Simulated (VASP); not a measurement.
Method: PBE GGA, VASP's PBE PAW potentials (set 64) (plane waves; VASP).

Input for VASP

### POSCAR
```
NSi63
1.0
 10.9370747000   0.0000000000   0.0000000000
  0.0000000000  10.9370747000   0.0000000000
  0.0000000000   0.0000000000  10.9370747000
Si N
63 1
Cartesian
  5.4685373500   0.0000000000   0.0000000000
  6.8356716875   1.3671343375   1.3671343375
  8.2028060250   2.7342686750   0.0000000000
  9.5699403625   4.1014030125   1.3671343375
  8.2028060250   0.0000000000   2.7342686750
  9.5699403625   1.3671343375   4.1014030125
  0.0000000000   0.0000000000   0.0000000000
  1.3671343375   1.3671343375   1.3671343375
  2.7342686750   2.7342686750   0.0000000000
  4.1014030125   4.1014030125   1.3671343375
  5.4685373500   5.4685373500   0.0000000000
  6.8356716875   6.8356716875   1.3671343375
  8.2028060250   8.2028060250   0.0000000000
  9.5699403625   9.5699403625   1.3671343375
  2.7342686750   0.0000000000   2.7342686750
  4.1014030125   1.3671343375   4.1014030125
  5.4685373500   2.7342686750   2.7342686750
  6.7871657612   4.0651137986   4.1160368184
  8.2028060250   5.4685373500   2.7342686750
  9.5699403625   6.8356716875   4.1014030125
  5.4685373500   0.0000000000   5.4685373500
  6.8356716875   1.3671343375   6.8356716875
  8.2028060250   2.7342686750   5.4685373500
  9.5699403625   4.1014030125   6.8356716875
  8.2028060250   0.0000000000   8.2028060250
  9.5699403625   1.3671343375   9.5699403625
  0.0000000000   5.4685373500   0.0000000000
  1.3671343375   6.8356716875   1.3671343375
  2.7342686750   8.2028060250   0.0000000000
  4.1014030125   9.5699403625   1.3671343375
  0.0000000000   2.7342686750   2.7342686750
  1.3671343375   4.1014030125   4.1014030125
  2.7342686750   5.4685373500   2.7342686750
  4.0546142069   6.8052994311   4.0775273784
  5.4685373500   8.2028060250   2.7342686750
  6.8356716875   9.5699403625   4.1014030125
  0.0000000000   0.0000000000   5.4685373500
  1.3671343375   1.3671343375   6.8356716875
  2.7342686750   2.7342686750   5.4685373500
  4.1371016243   4.0521205539   6.7978731573
  6.8644361940   6.8056603545   6.8298531638
  8.2028060250   8.2028060250   5.4685373500
  9.5699403625   9.5699403625   6.8356716875
  2.7342686750   0.0000000000   8.2028060250
  4.1014030125   1.3671343375   9.5699403625
  5.4685373500   2.7342686750   8.2028060250
  6.8356716875   4.1014030125   9.5699403625
  8.2028060250   5.4685373500   8.2028060250
  9.5699403625   6.8356716875   9.5699403625
  0.0000000000   8.2028060250   2.7342686750
  1.3671343375   9.5699403625   4.1014030125
  0.0000000000   5.4685373500   5.4685373500
  1.3671343375   6.8356716875   6.8356716875
  2.7342686750   8.2028060250   5.4685373500
  4.1014030125   9.5699403625   6.8356716875
  0.0000000000   2.7342686750   8.2028060250
  1.3671343375   4.1014030125   9.5699403625
  2.7342686750   5.4685373500   8.2028060250
  4.1014030125   6.8356716875   9.5699403625
  5.4685373500   8.2028060250   8.2028060250
  6.8356716875   9.5699403625   9.5699403625
  0.0000000000   8.2028060250   8.2028060250
  1.3671343375   9.5699403625   9.5699403625
  5.4474834812   5.4725512564   5.4296888607
```

### INCAR
```
! general
SYSTEM=NSi63
PREC  =Normal
ENCUT =400
LREAL =Auto
LASPH =.True.
ISYM  =0
NELECT=256.0

! electronic loop
EDIFF =1E-5
NELM  =100
NELMIN=4
ALGO  =Fast

! smearing
ISMEAR=0
SIGMA =0.05

! functional
GGA   =PE

! ions
IBRION=2
NSW   =60
ISIF  =2
EDIFFG=-0.03

! output
LWAVE =.True.
LCHARG=.False.
```

KPOINTS:
```
Automatic mesh
0
Gamma
1 1 1
0 0 0
```

POTCAR, in this order: Si N (PBE.64 set). Program: vasp_gam.

Output of the run:

### OSZICAR
```
...
DAV:   1    -0.347738194665E+03   -0.26086E-02   -0.22496E-01   356   0.925E-01    0.200E-01
RMM:   2    -0.347740613045E+03   -0.24184E-02   -0.27938E-02   324   0.301E-01    0.163E-01
RMM:   3    -0.347740568644E+03    0.44401E-04   -0.36398E-03   333   0.124E-01    0.120E-01
RMM:   4    -0.347740390692E+03    0.17795E-03   -0.67522E-04   330   0.553E-02    0.817E-02
RMM:   5    -0.347740411288E+03   -0.20596E-04   -0.11540E-03   337   0.459E-02    0.512E-02
RMM:   6    -0.347740355736E+03    0.55552E-04   -0.52227E-04   310   0.272E-02    0.215E-02
RMM:   7    -0.347740347976E+03    0.77610E-05   -0.27143E-05   215   0.107E-02
   5 F= -.34774035E+03 E0= -.34770726E+03  d E =-.330254E+00
       N       E                     dE             d eps       ncg     rms          rms(c)
DAV:   1    -0.347849027738E+03   -0.10867E+00   -0.45012E+00   330   0.425E+00    0.117E+00
RMM:   2    -0.347880608761E+03   -0.31581E-01   -0.37333E-01   323   0.115E+00    0.852E-01
RMM:   3    -0.347862402468E+03    0.18206E-01   -0.44433E-02   324   0.482E-01    0.300E-01
RMM:   4    -0.347861940010E+03    0.46246E-03   -0.13463E-02   328   0.237E-01    0.175E-01
RMM:   5    -0.347861990582E+03   -0.50572E-04   -0.19495E-03   356   0.101E-01    0.118E-01
RMM:   6    -0.347862047908E+03   -0.57326E-04   -0.71646E-04   325   0.525E-02    0.424E-02
RMM:   7    -0.347862020175E+03    0.27733E-04   -0.29829E-04   321   0.290E-02    0.116E-02
RMM:   8    -0.347862026890E+03   -0.67149E-05   -0.83310E-05   239   0.153E-02
   6 F= -.34786203E+03 E0= -.34782575E+03  d E =-.121679E+00
       N       E                     dE             d eps       ncg     rms          rms(c)
DAV:   1    -0.347866488917E+03   -0.44687E-02   -0.26736E-01   364   0.104E+00    0.292E-01
RMM:   2    -0.347868606416E+03   -0.21175E-02   -0.24590E-02   324   0.288E-01    0.244E-01
RMM:   3    -0.347867121078E+03    0.14853E-02   -0.29016E-03   323   0.121E-01    0.758E-02
RMM:   4    -0.347867081631E+03    0.39447E-04   -0.90948E-04   328   0.605E-02    0.392E-02
RMM:   5    -0.347867086190E+03   -0.45588E-05   -0.12997E-04   327   0.265E-02    0.260E-02
RMM:   6    -0.347867091554E+03   -0.53639E-05   -0.49738E-05   244   0.139E-02
   7 F= -.34786709E+03 E0= -.34783018E+03  d E =-.126744E+00
       N       E                     dE             d eps       ncg     rms          rms(c)
DAV:   1    -0.347887665234E+03   -0.20579E-01   -0.54130E-01   338   0.141E+00    0.493E-01
RMM:   2    -0.347890456875E+03   -0.27916E-02   -0.40636E-02   324   0.406E-01    0.338E-01
RMM:   3    -0.347887193202E+03    0.32637E-02   -0.68271E-03   325   0.184E-01    0.992E-02
RMM:   4    -0.347887187150E+03    0.60518E-05   -0.14966E-03   330   0.889E-02    0.601E-02
RMM:   5    -0.347887186716E+03    0.43417E-06   -0.30203E-04   336   0.409E-02    0.274E-02
RMM:   6    -0.347887195433E+03   -0.87170E-05   -0.79201E-05   309   0.194E-02
   8 F= -.34788720E+03 E0= -.34784876E+03  d E =-.201039E-01
       N       E                     dE             d eps       ncg     rms          rms(c)
DAV:   1    -0.347889462535E+03   -0.22758E-02   -0.98031E-02   364   0.599E-01    0.212E-01
RMM:   2    -0.347889998896E+03   -0.53636E-03   -0.76259E-03   324   0.175E-01    0.150E-01
RMM:   3    -0.347889350478E+03    0.64842E-03   -0.13013E-03   325   0.798E-02    0.431E-02
RMM:   4    -0.347889349302E+03    0.11768E-05   -0.28002E-04   331   0.385E-02    0.259E-02
RMM:   5    -0.347889349699E+03   -0.39706E-06   -0.56708E-05   287   0.176E-02
   9 F= -.34788935E+03 E0= -.34785046E+03  d E =-.222581E-01
       N       E                     dE             d eps       ncg     rms          rms(c)
DAV:   1    -0.347894858881E+03   -0.55096E-02   -0.15136E-01   354   0.768E-01    0.249E-01
RMM:   2    -0.347895132781E+03   -0.27390E-03   -0.10536E-02   322   0.224E-01    0.111E-01
RMM:   3    -0.347895019635E+03    0.11315E-03   -0.24962E-03   328   0.100E-01    0.902E-02
RMM:   4    -0.347894897971E+03    0.12166E-03   -0.39929E-04   325   0.463E-02    0.425E-02
RMM:   5    -0.347894899648E+03   -0.16776E-05   -0.26690E-04   329   0.292E-02    0.205E-02
RMM:   6    -0.347894897694E+03    0.19542E-05   -0.99674E-05   254   0.163E-02
  10 F= -.34789490E+03 E0= -.34785747E+03  d E =-.554800E-02
       N       E                     dE             d eps       ncg     rms          rms(c)
DAV:   1    -0.347895832222E+03   -0.93257E-03   -0.52777E-02   356   0.454E-01    0.148E-01
RMM:   2    -0.347895939428E+03   -0.10721E-03   -0.35723E-03   323   0.131E-01    0.686E-02
RMM:   3    -0.347895868259E+03    0.71169E-04   -0.83060E-04   327   0.587E-02    0.513E-02
RMM:   4    -0.347895831991E+03    0.36268E-04   -0.13687E-04   322   0.273E-02    0.244E-02
RMM:   5    -0.347895832261E+03   -0.26976E-06   -0.75195E-05   256   0.166E-02
  11 F= -.34789583E+03 E0= -.34785958E+03  d E =-.648256E-02
       N       E                     dE             d eps       ncg     rms          rms(c)
DAV:   1    -0.347900616400E+03   -0.47844E-02   -0.14729E-01   338   0.767E-01    0.314E-01
RMM:   2    -0.347899982176E+03    0.63422E-03   -0.10911E-02   323   0.214E-01    0.149E-01
RMM:   3    -0.347899277091E+03    0.70508E-03   -0.24171E-03   326   0.960E-02    0.920E-02
RMM:   4    -0.347899137690E+03    0.13940E-03   -0.46493E-04   322   0.465E-02    0.355E-02
RMM:   5    -0.347899140045E+03   -0.23544E-05   -0.16182E-04   327   0.254E-02    0.151E-02
RMM:   6    -0.347899140209E+03   -0.16413E-06   -0.37425E-05   225   0.128E-02
  12 F= -.34789914E+03 E0= -.34786806E+03  d E =-.330795E-02
       N       E                     dE             d eps       ncg     rms          rms(c)
DAV:   1    -0.347899847865E+03   -0.70782E-03   -0.33340E-02   356   0.364E-01    0.145E-01
RMM:   2    -0.347899751872E+03    0.95994E-04   -0.26136E-03   324   0.101E-01    0.725E-02
RMM:   3    -0.347899569244E+03    0.18263E-03   -0.52251E-04   325   0.461E-02    0.375E-02
RMM:   4    -0.347899551253E+03    0.17991E-04   -0.82140E-05   322   0.212E-02    0.176E-02
RMM:   5    -0.347899550658E+03    0.59512E-06   -0.32490E-05   215   0.116E-02
  13 F= -.34789955E+03 E0= -.34787084E+03  d E =-.371840E-02
       N       E                     dE             d eps       ncg     rms          rms(c)
DAV:   1    -0.347902365421E+03   -0.28142E-02   -0.15276E-01   338   0.801E-01    0.309E-01
RMM:   2    -0.347901438192E+03    0.92723E-03   -0.14919E-02   324   0.205E-01    0.170E-01
RMM:   3    -0.347900428484E+03    0.10097E-02   -0.19979E-03   322   0.917E-02    0.578E-02
RMM:   4    -0.347900423779E+03    0.47048E-05   -0.57340E-04   326   0.464E-02    0.318E-02
RMM:   5    -0.347900414761E+03    0.90181E-05   -0.89761E-05   284   0.208E-02
  14 F= -.34790041E+03 E0= -.34787564E+03  d E =-.864104E-03
       N       E                     dE             d eps       ncg     rms          rms(c)
DAV:   1    -0.347900744779E+03   -0.32100E-03   -0.11711E-02   356   0.222E-01    0.921E-02
RMM:   2    -0.347900711445E+03    0.33334E-04   -0.13670E-03   324   0.583E-02    0.576E-02
RMM:   3    -0.347900579043E+03    0.13240E-03   -0.18419E-04   322   0.264E-02    0.142E-02
RMM:   4    -0.347900579182E+03   -0.13910E-06   -0.49919E-05   222   0.128E-02
  15 F= -.34790058E+03 E0= -.34787478E+03  d E =-.102852E-02
       N       E                     dE             d eps       ncg     rms          rms(c)
DAV:   1    -0.347901027251E+03   -0.44821E-03   -0.43852E-02   330   0.415E-01    0.967E-02
RMM:   2    -0.347901199739E+03   -0.17249E-03   -0.26224E-03   325   0.968E-02    0.516E-02
RMM:   3    -0.347901164526E+03    0.35213E-04   -0.33023E-04   325   0.412E-02    0.217E-02
RMM:   4    -0.347901162755E+03    0.17717E-05   -0.84606E-05   294   0.195E-02
  16 F= -.34790116E+03 E0= -.34787548E+03  d E =-.583573E-03
```

**OUTCAR**
```
------------------------ aborting loop because EDIFF is reached ----------------------------------------
  FORCE on cell =-STRESS in cart. coord.  units (eV):
  Direction    XX          YY          ZZ          XY          YZ          ZX
  --------------------------------------------------------------------------------------
  Total      -18.4634060    -18.4657078    -18.4642514     -3.5672700     -3.5812131     -3.5468767
  in kB      -22.6109530    -22.6137718    -22.6119883     -4.3686075     -4.3856828     -4.3436332
  external PRESSURE =     -22.6122377 kB  Pullay stress =       0.0000000 kB
  volume of cell :     1308.29
      direct lattice vectors                 reciprocal lattice vectors
    10.937074700  0.000000000  0.000000000     0.091432127  0.000000000  0.000000000
     0.000000000 10.937074700  0.000000000     0.000000000  0.091432127  0.000000000
     0.000000000  0.000000000 10.937074700     0.000000000  0.000000000  0.091432127
 POSITION                                       TOTAL-FORCE (eV/Angst)
 -----------------------------------------------------------------------------------
      5.46634     10.93182     10.93018         0.000874     -0.001896      0.002615
      6.83276      1.40395      1.40442         0.006065     -0.007948     -0.005976
      8.19372      2.73082      0.00165         0.006687      0.000267     -0.007087
      9.54021      4.11279      1.40641         0.005581     -0.001955     -0.000979
      8.19266      0.00045      2.73169         0.004678     -0.006181     -0.003474
      9.53846      1.40648      4.11317         0.008154     -0.002119      0.000183
     10.93121     10.92976     10.93074        -0.001909      0.000427     -0.003042
      1.37076      1.36987      1.37082         0.003953      0.002091      0.003259
      2.73109      2.72964     10.92214        -0.002154     -0.001013     -0.001318
      4.10408      4.10272      1.37963         0.006052      0.001261      0.008203
      5.46048      5.45862     10.93034         0.000549     -0.000972      0.001120
      6.84386      6.84260      1.38029         0.001215      0.002306      0.010850
      8.19438      8.19342     10.92224         0.000317     -0.002347     -0.003087
      9.57415      9.57358      1.37169         0.000743     -0.002319      0.004623
      2.73054     10.92021      2.73009        -0.002942      0.005506     -0.002891
      4.10433      1.37677      4.10348         0.005635      0.011993      0.005209
      5.46812      2.79505      2.79733         0.005629      0.002794     -0.006671
      6.65056      4.28627      4.28754        -0.005218     -0.000606     -0.002327
      8.12289      5.45878      2.80097         0.000276     -0.000043     -0.005233
      9.56688      6.84053      4.10604        -0.002904     -0.003369     -0.002278
      5.46073     10.92889      5.45995        -0.001207     -0.005494     -0.000463
      6.84435      1.37785      6.84424         0.001320      0.017939     -0.001090
      8.12223      2.80012      5.46103         0.002301     -0.005665     -0.003420
      9.56724      4.10490      6.84219        -0.004593     -0.000729     -0.007989
      8.19520     10.92058      8.19442         0.003054     -0.004338      0.003094
      9.57527      1.37129      9.57419        -0.005703     -0.000047     -0.003357
     10.93157      5.46489     10.93035         0.001405      0.000828      0.001103
      1.40418      6.83169      1.40320        -0.005582      0.002794     -0.003281
      2.73214      8.19114      0.00038        -0.002859      0.004083     -0.005858
      4.11358      9.53932      1.40478        -0.000996      0.002646      0.001957
     10.92225      2.72985      2.73109        -0.002312      0.000815     -0.004833
      1.38027      4.10245      4.10398         0.011400      0.001945      0.004829
      2.79610      5.46709      2.79559        -0.002765      0.008717      0.000768
      4.28607      6.65114      4.28575        -0.000501     -0.007189      0.001703
      5.45990      8.12259      2.79971        -0.001818      0.001443     -0.004467
      6.84259      9.56445      4.10593        -0.005636      0.001239      0.000382
     10.93068     10.93182      5.46558         0.002457     -0.002736      0.000333
      1.40544      1.40323      6.83220        -0.006958     -0.007215      0.002194
      2.79827      2.79493      5.46807        -0.001088     -0.001144      0.002194
      4.28885      4.28626      6.65003        -0.008071     -0.000394     -0.004354
      6.65742      6.65511      6.65654         0.001947      0.005971      0.002460
      8.12907      8.12669      5.46342         0.002668      0.001995     -0.000307
      9.54128      9.53886      6.82872         0.001471      0.005904      0.003441
      2.73235      0.00003      8.19205        -0.002673     -0.004153      0.009986
      4.11360      1.40627      9.53845        -0.004346     -0.002274      0.007605
      5.46118      2.79993      8.12232        -0.002379     -0.005496      0.000186
      6.84285      4.10486      9.56628        -0.005652     -0.000979     -0.001275
      8.12883      5.46176      8.12806         0.000299      0.002657      0.002547
      9.54007      6.82816      9.53979         0.004675      0.000920      0.002945
      0.00108      8.19148      2.73089        -0.001184      0.000297     -0.002766
      1.40529      9.53924      4.11295        -0.000522      0.003732     -0.000802
     10.93112      5.45860      5.45985        -0.000387      0.001067      0.001685
      1.38106      6.84236      6.84376         0.007646      0.003269      0.001386
      2.79966      8.12279      5.45964         0.000428     -0.001288     -0.001437
      4.10672      9.56461      6.84186        -0.001481      0.001101     -0.006155
      0.00252      2.73009      8.19220        -0.004121      0.001085      0.001815
      1.40721      4.11210      9.53953        -0.003575     -0.001291      0.002301
      2.80185      5.45845      8.12232        -0.004139     -0.000854      0.001524
      4.10711      6.84054      9.56597         0.001305     -0.003952     -0.002200
      5.46410      8.12698      8.12800         0.002074     -0.000130      0.007206
      6.82967      9.53920      9.54054         0.000608      0.003443      0.001718
     10.92270      8.19337      8.19409        -0.004435     -0.003610      0.000229
      1.37228      9.57346      9.57359         0.004810     -0.003401      0.003093
      5.45523      5.45503      5.45450        -0.006170     -0.007390     -0.006329
 -----------------------------------------------------------------------------------
    total drift:                                0.007310     -0.008534     -0.009414
  FREE ENERGIE OF THE ION-ELECTRON SYSTEM (eV)
  ---------------------------------------------------
  free  energy   TOTEN  =      -347.9011627545 eV

  energy  without entropy=     -347.8497981009  energy(sigma->0) =     -347.87548043

 reached required accuracy - stopping structural energy minimisation
```
(Selected blocks of OUTCAR.)

File CONTCAR:
```
NSi63
   1.00000000000000
    10.9370747000000001    0.0000000000000000    0.0000000000000000
     0.0000000000000000   10.9370747000000001    0.0000000000000000
     0.0000000000000000    0.0000000000000000   10.9370747000000001
  Si              N
    63     1
Direct
     0.4997994154150466    0.9995191097344689    0.9993698134475640
     0.6247338754970767    0.1283659196822130    0.1284092561629046
     0.7491691699911499    0.2496849510609347    0.0001512193449453
     0.8722815661815744    0.3760411454004605    0.1285906226144883
     0.7490726442008796    0.0000411035897176    0.2497642962183977
     0.8721220739580156    0.1285976027289012    0.3760758492447592
     0.9994634763592872    0.9993313090596085    0.9994204288192940
     0.1253311888109094    0.1252501192166376    0.1253366166536134
     0.2497090221336714    0.2495770970089523    0.9986348490619186
     0.3752452142983171    0.3751203017601694    0.1261428614107431
     0.4992629224087076    0.4990929997455577    0.9993841438246625
     0.6257488357994718    0.6256338075751947    0.1262027988430728
     0.7492299958723192    0.7491415138554715    0.9986437070270708
     0.8753849911928253    0.8753328964153555    0.1254164653372958
     0.2496591659179360    0.9984582761409505    0.2496179211543741
     0.3752672435138502    0.1258807594483548    0.3751901942295012
     0.4999615055478803    0.2555578054723146    0.2557656825905821
     0.6080746374548883    0.3919028461300060    0.3920187652220700
     0.7426929504064770    0.4991081442679026    0.2560982596687995
     0.8747201697063285    0.6254444912013906    0.3754240265875530
     0.4992857769150257    0.9992515524897100    0.4992149723139083
     0.6257936484357044    0.1259795783390798    0.6257832107870090
     0.7426330815670922    0.2560207324891173    0.4993135554512849
     0.8747531231601272    0.3753196828272913    0.6255959016623214
     0.7493044699128441    0.9984918103253039    0.7492331814711070
     0.8754876435144592    0.1253801659553687    0.8753884912256474
     0.9994969994599974    0.4996661476753098    0.9993853374272940
     0.1283867977579112    0.6246361404950352    0.1282973766009492
     0.2498056781189695    0.7489333121407555    0.0000351858622032
     0.3761134109785216    0.8722005557386028    0.1284417733061475
     0.9986446383934200    0.2495963524389241    0.2497091404187482
     0.1262013989918333    0.3750960731959331    0.3752358457961611
     0.2556536522243242    0.4998680535124624    0.2556071370191505
     0.3918843005297629    0.6081275811045137    0.3918553856944053
     0.4992104060797517    0.7426654951350478    0.2559831905375951
     0.6256328127922316    0.8744976105338296    0.3754138776287539
     0.9994149773113634    0.9995195691441321    0.4997294515582358
     0.1285023599248404    0.1283003083291492    0.6246827125763567
     0.2558517090139203    0.2555463504559428    0.4999571135145772
     0.3921390053659429    0.3919019703723789    0.6080267539571924
     0.6087020066947247    0.6084909905442152    0.6086220445863508
     0.7432583703121600    0.7430408791688916    0.4995325456086440
     0.8723793419940811    0.8721579522381971    0.6243647649588976
     0.2498250268603235    0.0000025739243108    0.7490164081975536
     0.3761154645904514    0.1285782729636224    0.8721205794534669
     0.4993270412416103    0.2560037914874949    0.7426413629972245
     0.6256559586811155    0.3753158592685375    0.8746653470289186
     0.7432360693015374    0.4993800048364336    0.7431656089359745
     0.8722685894971268    0.6243135727128282    0.8722429298027470
     0.0000991010306725    0.7489647522877138    0.2496910868152393
     0.1284887562688549    0.8721934236393207    0.3760558812867495
     0.9994555470577497    0.4990914526075657    0.4992058089339943
     0.1262727968448679    0.6256114797521929    0.6257391806627410
     0.2559792904359574    0.7426840837807792    0.4991861633897299
     0.3754863332088619    0.8745124482322466    0.6255654190787099
     0.0002307399463838    0.2496181323068437    0.7490299850521926
     0.1286641196390024    0.3759777657982906    0.8722194380492830
     0.2561788110883565    0.4990779139223414    0.7426409652495213
     0.3755222303302981    0.6254449061300533    0.8746372763302120
     0.4995941389367677    0.7430672513030013    0.7431602542760518
     0.6244512515972799    0.8721890812532551    0.8723120479851026
     0.9986858559094287    0.7491370319516236    0.7492026184949834
     0.1254700234645877    0.8753222060945217    0.8753334510975143
     0.4987831799531506    0.4987649316032667    0.4987164594555349
```

At this cut-off the stress carries a Pulay error, which pulls relaxed volumes low. The cell is charged, with a uniform compensating background. The supercell is sampled at Γ alone, which is coarse: total energies, pressure and levels can be off, energies of defects by several tenths of an eV.

The cell is a supercell with a defect, built from Si (diamond): N_Si, charge +1. The run is not spin-polarised, so no state with unpaired spins was tried. The smearing leaves two levels only 0.04 eV apart partly filled, with 1.42 and 0.60 electrons instead of 2 and 0, so the energy, geometry and stress belong to this smeared state and not to a clean closed shell.
